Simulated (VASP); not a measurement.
Method: PBEsol GGA, VASP's PBE PAW potentials (set 64) (plane waves; VASP).

Input for VASP

File POSCAR:
```
Au2Cu2
1
    0.0000000000     1.9588531641     1.9588531641
    1.9588531641     0.0000000000     1.9588531641
    7.6470692919     7.6470692919     0.1883433645
Cu Au
2 2
Direct
  0.9772520025   0.9772520025   0.0170609981
  0.0227479975   0.0227479975   0.2329390019
  0.0264499311   0.0264499311   0.4801625517
  0.9735500689   0.9735500689   0.7698374483
```

File KPOINTS:
```
k-points along high-symmetry lines
12
Line-mode
Reciprocal
  0.000000   0.000000   0.000000 ! GAMMA
  0.000000   0.000000  -0.500000 ! T

  0.000000   0.000000  -0.500000 ! T
 -0.328125   0.328125  -0.500000 ! H_2

 -0.343750   0.328125  -0.187500 ! H_0
  0.000000   0.500000   0.500000 ! L

  0.000000   0.500000   0.500000 ! L
  0.000000   0.000000   0.000000 ! GAMMA

  0.000000   0.000000   0.000000 ! GAMMA
 -0.335938   0.335938   0.000000 ! S_0

 -0.335937   0.328125  -0.343750 ! S_2
 -0.500000   0.000000  -1.000000 ! F

 -0.500000   0.000000  -1.000000 ! F
  0.000000   0.000000   0.000000 ! GAMMA
```

### INCAR
```
SYSTEM = Au2Cu2
PREC = Accurate; ENCUT = 400; LREAL = F
LASPH = T; ICHARG = 11
EDIFF = 1E-7; NELM = 100; ALGO = Normal
LMAXMIX = 6
ISMEAR = 0; SIGMA = 0.05
GGA = PS
LWAVE = F; LCHARG = F; LORBIT = 11
```

POTCAR, in this order: Cu Au (PBE.64 set). Program: vasp_std. Read from the step before: CHGCAR.

The resulting files:

File OSZICAR:
```
       N       E                     dE             d eps       ncg     rms          rms(c)
DAV:   1     0.348455135493E+03    0.34846E+03   -0.18224E+04  4376   0.209E+03
DAV:   2     0.103049231830E+02   -0.33815E+03   -0.32087E+03  4574   0.414E+02
DAV:   3    -0.195841938315E+02   -0.29889E+02   -0.28701E+02  5152   0.150E+02
DAV:   4    -0.203064063353E+02   -0.72221E+00   -0.71944E+00  5508   0.235E+01
DAV:   5    -0.203222731158E+02   -0.15867E-01   -0.15862E-01  5872   0.303E+00
DAV:   6    -0.203227885668E+02   -0.51545E-03   -0.51543E-03  5836   0.470E-01
DAV:   7    -0.203227953791E+02   -0.68123E-05   -0.68136E-05  5928   0.578E-02
DAV:   8    -0.203227954380E+02   -0.58927E-07   -0.58158E-07  4644   0.668E-03
   1 F= -.20322795E+02 E0= -.20322090E+02  d E =-.141136E-02
```

**OUTCAR**
```
 val. band max:        8.3159980589   @ k =  -0.2386   0.2386  -0.5000

 cond. band min:       8.3533500903   @ k =  -0.4553   0.0895  -0.8210



 k-point     1 :       0.0000    0.0000    0.0000
  band No.  band energies     occupation
      1      -1.4452      2.00000
      2      -0.0340      2.00000
      3       1.1276      2.00000
      4       2.5614      2.00000
      5       3.2914      2.00000
      6       3.6633      2.00000
      7       3.6633      2.00000
      8       3.7399      2.00000
      9       3.7399      2.00000
     10       5.0827      2.00000
     11       5.1502      2.00000
     12       5.1502      2.00000
     13       5.5608      2.00000
     14       5.5608      2.00000
     15       5.9611      2.00000
     16       5.9611      2.00000
     17       6.0180      2.00000
     18       6.0180      2.00000
     19       6.0291      2.00000
     20       6.4856      2.00000
     21       6.4856      2.00000
     22       7.0206      2.00000
     23       7.0206      2.00000
     24       7.9763      2.00000
     25      12.3687      0.00000
     26      19.9143      0.00000

 k-point     2 :       0.0000    0.0000   -0.0455
  band No.  band energies     occupation
      1      -1.4421      2.00000
      2      -0.0415      2.00000
      3       1.1262      2.00000
      4       2.5588      2.00000
      5       3.3098      2.00000
      6       3.6633      2.00000
      7       3.6633      2.00000
      8       3.7400      2.00000
      9       3.7400      2.00000
     10       5.0846      2.00000
     11       5.1512      2.00000
     12       5.1512      2.00000
     13       5.5569      2.00000
     14       5.5569      2.00000
     15       5.9533      2.00000
     16       5.9533      2.00000
     17       6.0287      2.00000
     18       6.0301      2.00000
     19       6.0301      2.00000
     20       6.4856      2.00000
     21       6.4856      2.00000
     22       7.0191      2.00000
     23       7.0191      2.00000
...
```

This alloy is a metal: the "val. band max" and "cond. band min" are only the highest filled and lowest empty levels at the k-points sampled along the path, not the edges of a real gap. The occupations, too, follow from a Fermi level set by these path points alone; the crystal's Fermi level has to be taken from the self-consistent run on a regular mesh. The density is held fixed in this step, so its total energy and stress have no physical meaning. Unless said otherwise, spin-orbit coupling is left out, though it shifts the bands of the heavy elements here.

The structure was generated: Au2Cu2 was put into an ordered model structure (R-3m), which need not be its known phase. It was relaxed first.
